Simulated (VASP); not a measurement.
# RbCaI3 (Pm-3m) in VASP: settings compared

One crystal, RbCaI3, is run at these levels: PBE, RPBE; tasks: single point.

Everything below comes from runs of VASP 6.6.1. Logs are shortened: lines on timing, memory, paths and dates and some standing lists are left out, and cuts for length are marked.

### Step 1. The crystal as given

It takes space group Pm-3m (No. 221, cubic). Conventional cell: a = 6.193 Å, b = 6.193 Å, c = 6.193 Å, α = 90.00°, β = 90.00°, γ = 90.00°. Rb (site symmetry m-3m) has 12 I at 4.38 Å as nearest neighbours. Ca (site symmetry m-3m) has 6 I at 3.10 Å as nearest neighbours. Around I (site symmetry 4/mmm) lie 2 Ca at 3.10 Å.

The cell was built by a generator and needn't be a form met in nature.

### Step 2. Single point, PBE

Input file INCAR:

```
SYSTEM = RbCaI3
PREC = Accurate
ENCUT = 520
EDIFF = 1E-6
ISMEAR = 0
SIGMA = 0.01
LREAL = .FALSE.
LASPH = .TRUE.
NELM = 60
ALGO = Normal
ISIF = 2
LWAVE = .FALSE.
LCHARG = .FALSE.
GGA = PE
NBANDS = 28
```

Input file KPOINTS:

```
regular mesh
0
G
  4 4 4
  0 0 0
```

Input file POSCAR:

```
RbCaI3
1.0
    6.1933236755      0.0000000000      0.0000000000
    0.0000000000      6.1933236755      0.0000000000
    0.0000000000      0.0000000000      6.1933236755
Rb Ca I
1 1 3
Direct
    0.0000000000      0.0000000000      0.0000000000
    0.5000000000      0.5000000000      0.5000000000
    0.5000000000      0.5000000000      0.0000000000
    0.5000000000      0.0000000000      0.5000000000
    0.0000000000      0.5000000000      0.5000000000
```

Potentials or basis: VASP PAW PBE potentials, release 64 (Rb_sv, Ca_sv, I).

The run is started by

```bash
$ cat potpaw_PBE.64/Rb_sv/POTCAR potpaw_PBE.64/Ca_sv/POTCAR potpaw_PBE.64/I/POTCAR > POTCAR
$ mpirun -np 1 vasp_std > vasp.out
```

OUTCAR:

```text
SYSTEM = RbCaI3
   PREC = Accurate
   ENCUT = 520
   EDIFF = 1E-6
   ISMEAR = 0
   LREAL = .FALSE.
   LASPH = .TRUE.
   NELM = 60
   ISIF = 2
   GGA = PE

 ion  position               nearest neighbor table
   1  0.000  0.000  0.000-   3 4.38   4 4.38   5 4.38   4 4.38   5 4.38   3 4.38   5 4.38   5 4.38
                             3 4.38   4 4.38   4 4.38   3 4.38
   2  0.500  0.500  0.500-   3 3.10   4 3.10   5 3.10   3 3.10   4 3.10   5 3.10
   3  0.500  0.500  0.000-   2 3.10   2 3.10   1 4.38   1 4.38   1 4.38   1 4.38
   4  0.500  0.000  0.500-   2 3.10   2 3.10   1 4.38   1 4.38   1 4.38   1 4.38
   5  0.000  0.500  0.500-   2 3.10   2 3.10   1 4.38   1 4.38   1 4.38   1 4.38

  LATTYP: Found a simple cubic cell.
 ALAT       =     6.1933236755

  Lattice vectors:

 A1 = (   6.1933236755,   0.0000000000,   0.0000000000)
 A2 = (   0.0000000000,   6.1933236755,   0.0000000000)
 A3 = (   0.0000000000,   0.0000000000,   6.1933236755)

Analysis of symmetry for initial positions (statically):
=====================================================================
 Subroutine PRICEL returns:
 Original cell was already a primitive cell.

 Routine SETGRP: Setting up the symmetry group for a
 simple cubic supercell.

 Subroutine GETGRP returns: Found 48 space group operations
 (whereof 48 operations were pure point group operations)
 out of a pool of 48 trial point group operations.

The static configuration has the point symmetry O_h .

Analysis of symmetry for dynamics (positions and initial velocities):
=====================================================================
 Subroutine PRICEL returns:
 Original cell was already a primitive cell.

 Routine SETGRP: Setting up the symmetry group for a
 simple cubic supercell.

 Subroutine GETGRP returns: Found 48 space group operations
 (whereof 48 operations were pure point group operations)
 out of a pool of 48 trial point group operations.

The dynamic configuration has the point symmetry O_h .

 Subroutine INISYM returns: Found 48 space group operations
 (whereof 48 operations are pure point group operations),
 and found     1 'primitive' translations

----------------------------------------------------------------------------------------

                                     Primitive cell

  volume of cell :     237.5589

[... 78 lines left out ...]
   NELM   =     60;   NELMIN=  2; NELMDL= -5     # of ELM steps
   EDIFF  = 0.1E-05   stopping-criterion for ELM
   LREAL  =      F    real-space projection
   EDIFFG = 0.1E-04   stopping-criterion for IOM
   NSW    =      0    number of steps for IOM
   IBRION =     -1    ionic relax: 0-MD 1-quasi-New 2-CG
   NFREE  =      0    steps in history (QN), initial steepest desc. (CG)
   ISIF   =      2    stress and relaxation
   ISYM   =      2    0-nonsym 1-usesym 2-fastsym
   POTIM  = 0.5000    time-step for ionic-motion
   TEBEG  =    0.0;   TEEND  =   0.0 temperature during run
   PSTRESS=    0.0 pullay stress
   NELECT =      40.0000    total number of electrons
   NUPDOWN=      -1.0000    fix difference up-down
   EMIN   =  10.00;   EMAX   =-10.00  energy-range for DOS
   EFERMI =   0.00;   METHOD = LEGACY
   ISMEAR =     0;   SIGMA  =   0.01  broadening in eV -4-tet -1-fermi 0-gaus
   EFERMI_NEDOS =   21; number of points for ismear=-14 and -15
   IALGO  =     38    algorithm
   IMIX   =      4    mixing-type and parameters
     AMIX     =   0.40;   BMIX     =  1.00
     AMIX_MAG =   1.60;   BMIX_MAG =  1.00
  volume/ion in A,a.u.               =      47.51       320.63
  Fermi-wavevector in a.u.,A,eV,Ry     =   0.904005  1.708323 11.119033  0.817226
  Thomas-Fermi vector in A             =   2.027400
   LORBIT       =      0    0 simple, 1 ext, 2 COOP (PROOUT), +10 PAW based schemes
   GGA     = PE    functional components
   LHFCALC =     F    Hartree Fock is set to
   AEXX    =    0.0000 exact exchange contribution
   IVDW    =     0    specifies the selected vdW correction
   LEPSILON=     F    determine dielectric tensor
   LRPA    =     F    only Hartree local field effects (RPA)
 non-spin polarized calculation
 Gauss-broadening in eV      SIGMA  =   0.01
  energy-cutoff  :      520.00
  volume of cell :      237.56
 maximum number of plane-waves:      6432
 NGX is ok and might be reduce to    48
   NGX = 23   NGY = 23   NGZ = 23

 number of electron      40.0000001 magnetization

 Free energy of the ion-electron system (eV)
  ---------------------------------------------------
  ext. energy  EPLUGINS =         0.00000000
  ---------------------------------------------------
  free energy    TOTEN  =       -15.16542635 eV

  energy without entropy =      -15.16542635  energy(sigma->0) =      -15.16542635

 E-fermi :   0.5212     XC(G=0):  -7.1737

 val. band max:        0.4380464956   @ k =   0.5000   0.5000   0.5000
 cond. band min:       3.8769209815   @ k =   0.0000   0.0000   0.0000
 fundamental gap:      3.4388744859
 Fermi energy:         0.5212303872

 k-point     1 :       0.0000    0.0000    0.0000
  band No.  band energies     occupation
      1     -39.5678      2.00000
      2     -25.7981      2.00000
      3     -20.5849      2.00000
      4     -20.5849      2.00000
      5     -20.5849      2.00000
      6     -10.8145      2.00000
[... 299 lines left out ...]
     27       5.7039      0.00000
     28       7.3840      0.00000

------------------------ aborting loop because EDIFF is reached ----------------------------------------

  FORCE on cell =-STRESS in cart. coord.  units (eV):
  Direction    XX          YY          ZZ          XY          YZ          ZX
  --------------------------------------------------------------------------------------
  -------------------------------------------------------------------------------------
  Total        0.0501887      0.0501887      0.0501887      0.0000000      0.0000000     -0.0000000
  in kB        0.3384897      0.3384897      0.3384897      0.0000000      0.0000000     -0.0000000
  external PRESSURE =       0.3384897 kB  Pullay stress =       0.0000000 kB

 VOLUME and BASIS-vectors are now :
 -----------------------------------------------------------------------------
  energy-cutoff  :      520.00
  volume of cell :      237.56
      direct lattice vectors                 reciprocal lattice vectors
     6.193323676  0.000000000  0.000000000     0.161464192  0.000000000  0.000000000
     0.000000000  6.193323676  0.000000000     0.000000000  0.161464192  0.000000000
     0.000000000  0.000000000  6.193323676     0.000000000  0.000000000  0.161464192

 POSITION                                       TOTAL-FORCE (eV/Angst)
 -----------------------------------------------------------------------------------
      0.00000      0.00000      0.00000         0.000000      0.000000      0.000000
      3.09666      3.09666      3.09666         0.000000      0.000000      0.000000
      3.09666      3.09666      0.00000         0.000000      0.000000      0.000000
      3.09666      0.00000      3.09666         0.000000      0.000000      0.000000
      0.00000      3.09666      3.09666         0.000000      0.000000      0.000000
 -----------------------------------------------------------------------------------
    total drift:                                0.000000     -0.000000     -0.000000

  FREE ENERGIE OF THE ION-ELECTRON SYSTEM (eV)
  ---------------------------------------------------
  free  energy   TOTEN  =       -15.1654263529 eV

  energy  without entropy=      -15.1654263529  energy(sigma->0) =      -15.16542635
```

OSZICAR:

```text
N       E                     dE             d eps       ncg     rms          rms(c)
DAV:   1     0.282409927532E+03    0.28241E+03   -0.16309E+04   568   0.118E+03
DAV:   2     0.814480305635E+01   -0.27427E+03   -0.26862E+03   720   0.253E+02
DAV:   3    -0.145402075855E+02   -0.22685E+02   -0.22626E+02   848   0.674E+01
DAV:   4    -0.153556793860E+02   -0.81547E+00   -0.81162E+00   960   0.120E+01
DAV:   5    -0.153881762231E+02   -0.32497E-01   -0.32495E-01   816   0.142E+00    0.450E+00
DAV:   6    -0.152196044061E+02    0.16857E+00   -0.23662E-01   680   0.189E+00    0.297E+00
DAV:   7    -0.151653082678E+02    0.54296E-01   -0.34005E-01   720   0.241E+00    0.818E-01
DAV:   8    -0.151652009616E+02    0.10731E-03   -0.25787E-02   800   0.665E-01    0.156E-01
DAV:   9    -0.151653900889E+02   -0.18913E-03   -0.12405E-03   724   0.186E-01    0.766E-02
DAV:  10    -0.151654155629E+02   -0.25474E-04   -0.90610E-04   684   0.135E-01    0.293E-02
DAV:  11    -0.151654237592E+02   -0.81963E-05   -0.99914E-05   816   0.412E-02    0.964E-03
DAV:  12    -0.151654256643E+02   -0.19051E-05   -0.40805E-06   752   0.948E-03    0.370E-03
DAV:  13    -0.151654263529E+02   -0.68854E-06   -0.85373E-07   476   0.540E-03
   1 F= -.15165426E+02 E0= -.15165426E+02  d E =-.235020E-33
```

It took 64 s on 1 thread of AMD EPYC 7R43 (Zen 3), shared host; peak memory 0.31 GiB.

What came out:

```
Free energy            : -15.1654 eV
Pressure               : 0.0 GPa
Band gap on the k mesh : 3.44 eV, indirect (least direct gap 3.75 eV)
```

Caveat: spin-orbit coupling is left out, which moves the levels of the heavy elements. Expect the measured gap to be larger: semilocal functionals such as PBE lack the derivative discontinuity.

### Step 3. Single point, RPBE

Input file INCAR:

```
SYSTEM = RbCaI3
PREC     = Accurate       ! precision mode
ENCUT    = 520            ! plane-wave cutoff, eV
EDIFF    = 1E-6           ! SCF threshold, eV
ISMEAR   = 0              ! smearing method
SIGMA    = 0.01           ! smearing width, eV
LREAL    = .False.        ! projectors in reciprocal space
LASPH    = .True.         ! aspherical terms in the spheres
NELM     = 80             ! most SCF steps
ALGO     = Normal         ! electronic algorithm
ISIF     = 2              ! what is computed and relaxed
LWAVE    = .False.        ! write WAVECAR
LCHARG   = .False.        ! write CHGCAR
GGA      = RP             ! functional
NBANDS   = 28             ! bands
```

Input file KPOINTS:

```
regular mesh
0
Gamma
  4 4 4
  0 0 0
```

POSCAR is that of step 2.

Potentials or basis: VASP PAW PBE potentials, release 64 (Rb_sv, Ca_sv, I).

The run is started by

```bash
$ cat potpaw_PBE.64/Rb_sv/POTCAR potpaw_PBE.64/Ca_sv/POTCAR potpaw_PBE.64/I/POTCAR > POTCAR
$ mpirun -np 1 vasp_std > vasp.out
```

Wall time 69 s (1 thread of AMD EPYC 7R43 (Zen 3), shared host); peak memory 0.32 GiB.

The run converged. Its results:

* Free energy: -14.2032 eV
* Pressure: 1.1 GPa
* Band gap on the k mesh: 3.72 eV, indirect (least direct gap 4.02 eV)

Levels at points of the mesh, in eV from the valence-band top:
| k point | band 17 | band 18 | band 19 | band 20 | band 21 | band 22 | band 23 | band 24 |
| --- | --- | --- | --- | --- | --- | --- | --- | --- |
| (0.00, 0.00, 0.00) | -0.59 | -0.30 | -0.30 | -0.30 | 3.72 | 3.87 | 3.87 | 3.87 |
| (0.50, 0.00, 0.00) | -0.94 | -0.74 | -0.42 | -0.42 | 3.97 | 4.68 | 4.86 | 4.86 |
| (0.50, 0.50, 0.00) | -0.96 | -0.91 | -0.91 | -0.01 | 4.81 | 4.89 | 4.89 | 5.30 |
| (0.50, 0.50, 0.50) | -1.31 | 0.00 | 0.00 | 0.00 | 4.39 | 5.36 | 5.36 | 5.36 |

Caveat: the PAW data sets were made with another functional, which shifts forces and pressure a little; spin-orbit coupling is left out, which moves the levels of the heavy elements. A k mesh can miss the band edges.
